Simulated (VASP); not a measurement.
OSZICAR of a VASP run on Li$_{2}$S (antifluorite):

**OSZICAR**
```
       N       E                     dE             d eps       ncg     rms          rms(c)
DAV:   1     0.400174130503E+02    0.40017E+02   -0.62974E+03   320   0.133E+03
DAV:   2    -0.135581007421E+02   -0.53576E+02   -0.51187E+02   440   0.222E+02
DAV:   3    -0.189177517471E+02   -0.53597E+01   -0.53419E+01   512   0.621E+01
DAV:   4    -0.194219470658E+02   -0.50420E+00   -0.50351E+00   492   0.161E+01
DAV:   5    -0.194277852424E+02   -0.58382E-02   -0.58358E-02   492   0.215E+00    0.406E+00
DAV:   6    -0.173684036209E+02    0.20594E+01   -0.89248E-01   470   0.779E+00    0.421E+00
DAV:   7    -0.171718504595E+02    0.19655E+00   -0.27595E-01   338   0.606E+00    0.156E+00
DAV:   8    -0.180845925193E+02   -0.91274E+00   -0.45970E-01   344   0.589E+00    0.109E+00
DAV:   9    -0.173118549523E+02    0.77274E+00   -0.20047E-01   324   0.568E+00    0.623E-01
DAV:  10    -0.171537581897E+02    0.15810E+00   -0.14348E-01   380   0.535E+00    0.180E-01
DAV:  11    -0.171415660373E+02    0.12192E-01   -0.26154E-03   502   0.641E-01    0.192E-01
DAV:  12    -0.173777770675E+02   -0.23621E+00   -0.95877E-02   322   0.472E+00    0.292E-01
DAV:  13    -0.173617001989E+02    0.16077E-01   -0.17671E-02   320   0.178E+00    0.295E-01
DAV:  14    -0.173543287781E+02    0.73714E-02   -0.40712E-03   332   0.965E-01    0.205E-01
DAV:  15    -0.173780924836E+02   -0.23764E-01   -0.62735E-03   324   0.107E+00    0.329E-01
DAV:  16    -0.173832179725E+02   -0.51255E-02   -0.27614E-03   328   0.722E-01    0.412E-01
DAV:  17    -0.173837696495E+02   -0.55168E-03   -0.14302E-04   452   0.131E-01    0.438E-01
DAV:  18    -0.173831622473E+02    0.60740E-03   -0.89408E-05   354   0.113E-01    0.373E-01
DAV:  19    -0.173837192882E+02   -0.55704E-03   -0.85736E-04   358   0.359E-01    0.164E-01
DAV:  20    -0.173841974253E+02   -0.47814E-03   -0.54394E-04   412   0.323E-01    0.431E-02
DAV:  21    -0.173842563317E+02   -0.58906E-04   -0.13234E-04   426   0.138E-01    0.157E-02
DAV:  22    -0.173842649526E+02   -0.86209E-05   -0.21950E-05   424   0.574E-02    0.896E-03
DAV:  23    -0.173842621721E+02    0.27804E-05   -0.10309E-05   328   0.501E-02    0.548E-03
DAV:  24    -0.173842667173E+02   -0.45451E-05   -0.31809E-06   328   0.258E-02    0.104E-02
DAV:  25    -0.173842662873E+02    0.42999E-06   -0.49396E-07   358   0.108E-02    0.772E-03
DAV:  26    -0.173842701738E+02   -0.38866E-05   -0.63854E-07   334   0.124E-02    0.241E-03
DAV:  27    -0.173842704930E+02   -0.31919E-06   -0.14193E-07   350   0.517E-03    0.157E-03
DAV:  28    -0.173842706508E+02   -0.15774E-06   -0.56799E-08   266   0.331E-03    0.120E-03
DAV:  29    -0.173842707015E+02   -0.50721E-07   -0.25053E-08   172   0.172E-03
   1 F= -.14520089E+02 E0= -.14520089E+02  d E =-.145201E+02
       N       E                     dE             d eps       ncg     rms          rms(c)
DAV:   1    -0.178402215995E+02   -0.45595E+00   -0.12722E+01   320   0.303E+01    0.733E+00
DAV:   2    -0.173314656205E+02    0.50876E+00   -0.13903E+00   392   0.113E+01    0.318E+00
DAV:   3    -0.172413370927E+02    0.90129E-01   -0.38212E-01   376   0.468E+00    0.209E+00
DAV:   4    -0.170809077688E+02    0.16043E+00   -0.13788E-01   320   0.564E+00    0.146E+00
DAV:   5    -0.173223810472E+02   -0.24147E+00   -0.24271E-01   368   0.638E+00    0.383E-01
DAV:   6    -0.172204795670E+02    0.10190E+00   -0.16764E-01   330   0.510E+00    0.186E-01
DAV:   7    -0.172478898673E+02   -0.27410E-01   -0.80832E-03   400   0.118E+00    0.961E-02
DAV:   8    -0.172499786673E+02   -0.20888E-02   -0.27999E-04   394   0.263E-01    0.928E-02
DAV:   9    -0.172517531154E+02   -0.17744E-02   -0.30319E-04   338   0.246E-01    0.770E-02
DAV:  10    -0.172520328809E+02   -0.27977E-03   -0.50050E-04   326   0.345E-01    0.953E-02
DAV:  11    -0.172519406435E+02    0.92237E-04   -0.16661E-04   328   0.168E-01    0.898E-02
DAV:  12    -0.172519074418E+02    0.33202E-04   -0.40552E-05   386   0.101E-01    0.482E-02
DAV:  13    -0.172518298976E+02    0.77544E-04   -0.34276E-05   582   0.481E-02    0.166E-02
DAV:  14    -0.172518363270E+02   -0.64294E-05   -0.47056E-06   368   0.297E-02    0.542E-03
DAV:  15    -0.172518551840E+02   -0.18857E-04   -0.25841E-06   336   0.158E-02    0.277E-03
DAV:  16    -0.172518596198E+02   -0.44358E-05   -0.11250E-06   328   0.143E-02    0.107E-03
DAV:  17    -0.172518562524E+02    0.33674E-05   -0.13203E-07   282   0.426E-03    0.161E-03
DAV:  18    -0.172518554304E+02    0.82196E-06   -0.82110E-09   170   0.115E-03    0.141E-03
DAV:  19    -0.172518510359E+02    0.43945E-05   -0.28600E-08   166   0.164E-03    0.215E-04
DAV:  20    -0.172518492705E+02    0.17654E-05   -0.68863E-09   166   0.127E-03    0.467E-04
DAV:  21    -0.172518492670E+02    0.34764E-08   -0.13758E-09   166   0.389E-04
   2 F= -.14765044E+02 E0= -.14765044E+02  d E =-.244955E+00
       N       E                     dE             d eps       ncg     rms          rms(c)
DAV:   1    -0.172063798761E+02    0.45469E-01   -0.88973E-01   320   0.793E+00    0.177E+00
DAV:   2    -0.171720980547E+02    0.34282E-01   -0.15558E-01   460   0.314E+00    0.909E-01
DAV:   3    -0.171616871316E+02    0.10411E-01   -0.26471E-02   388   0.164E+00    0.441E-01
DAV:   4    -0.171424565672E+02    0.19231E-01   -0.23816E-02   324   0.260E+00    0.323E-01
DAV:   5    -0.171283055839E+02    0.14151E-01   -0.73295E-02   322   0.407E+00    0.116E-01
DAV:   6    -0.171639328536E+02   -0.35627E-01   -0.34833E-02   322   0.251E+00    0.620E-02
DAV:   7    -0.171641875322E+02   -0.25468E-03   -0.71145E-04   456   0.386E-01    0.259E-02
DAV:   8    -0.171641486512E+02    0.38881E-04   -0.10465E-05   418   0.350E-02    0.221E-02
DAV:   9    -0.171643197010E+02   -0.17105E-03   -0.55600E-05   348   0.126E-01    0.442E-02
DAV:  10    -0.171643184871E+02    0.12139E-05   -0.17769E-05   446   0.616E-02    0.168E-02
DAV:  11    -0.171643129621E+02    0.55250E-05   -0.47463E-06   408   0.225E-02    0.918E-03
DAV:  12    -0.171643101683E+02    0.27938E-05   -0.18187E-06   496   0.159E-02    0.660E-03
DAV:  13    -0.171643193601E+02   -0.91918E-05   -0.36032E-07   426   0.819E-03    0.458E-03
DAV:  14    -0.171643190109E+02    0.34922E-06   -0.65909E-08   228   0.345E-03    0.132E-03
DAV:  15    -0.171643192341E+02   -0.22321E-06   -0.19171E-08   166   0.166E-03    0.102E-04
DAV:  16    -0.171643194140E+02   -0.17991E-06   -0.52785E-09   166   0.700E-04    0.647E-05
DAV:  17    -0.171643193358E+02    0.78170E-07   -0.27961E-09   166   0.461E-04
   3 F= -.14772463E+02 E0= -.14772463E+02  d E =-.252374E+00
       N       E                     dE             d eps       ncg     rms          rms(c)
DAV:   1    -0.171860093410E+02   -0.21690E-01   -0.36670E-02   336   0.159E+00    0.348E-01
DAV:   2    -0.171848965326E+02    0.11128E-02   -0.70762E-03   470   0.639E-01    0.190E-01
DAV:   3    -0.171845072494E+02    0.38928E-03   -0.11561E-03   412   0.367E-01    0.847E-02
DAV:   4    -0.171840729122E+02    0.43434E-03   -0.97476E-04   346   0.521E-01    0.634E-02
DAV:   5    -0.171750099461E+02    0.90630E-02   -0.60784E-03   320   0.129E+00    0.264E-02
DAV:   6    -0.171845641731E+02   -0.95542E-02   -0.30305E-03   320   0.846E-01    0.170E-02
DAV:   7    -0.171846894845E+02   -0.12531E-03   -0.14483E-04   380   0.202E-01    0.944E-03
DAV:   8    -0.171846935562E+02   -0.40717E-05   -0.70363E-06   494   0.209E-02    0.602E-03
DAV:   9    -0.171846885908E+02    0.49654E-05   -0.21071E-07   370   0.617E-03    0.436E-03
DAV:  10    -0.171846835153E+02    0.50755E-05   -0.51338E-07   358   0.101E-02    0.142E-03
DAV:  11    -0.171846843174E+02   -0.80208E-06   -0.31756E-08   174   0.231E-03    0.110E-03
DAV:  12    -0.171846874943E+02   -0.31769E-05   -0.14519E-08   166   0.156E-03    0.778E-04
DAV:  13    -0.171846899978E+02   -0.25036E-05   -0.30847E-08   166   0.144E-03    0.398E-04
DAV:  14    -0.171846897851E+02    0.21272E-06   -0.11497E-08   166   0.126E-03    0.229E-04
DAV:  15    -0.171846896097E+02    0.17539E-06   -0.27929E-09   166   0.467E-04    0.870E-05
DAV:  16    -0.171846890536E+02    0.55611E-06   -0.94382E-10   166   0.354E-04    0.805E-05
DAV:  17    -0.171846886478E+02    0.40578E-06   -0.27029E-10   166   0.197E-04    0.861E-05
DAV:  18    -0.171846888325E+02   -0.18472E-06   -0.17360E-10   166   0.147E-04    0.779E-05
DAV:  19    -0.171846889081E+02   -0.75525E-07   -0.16170E-10   166   0.957E-05
   4 F= -.14773471E+02 E0= -.14773471E+02  d E =-.253382E+00
```

Question: Which electronic solver shows in the log?

Answer: It is blocked Davidson (ALGO = Normal, or the opening steps of other solvers). The INCAR had ALGO = Normal.

Question: Can the final energy be trusted as converged?

Answer: Self-consistency was reached. It stopped with EDIFF = 1E-7, NELM = 100, NSW = 40 and EDIFFG = -0.01 after 4 ionic steps (r2SCAN meta-GGA, plane waves, VASP's PBE PAW potentials (set 64)). Energy and stress use the plane-wave basis of the starting cell.

The compound is Li2S in the antifluorite structure. This run relaxes it under an external pressure of 10 GPa. Symmetry was kept, so distortions that lower it aren't found.
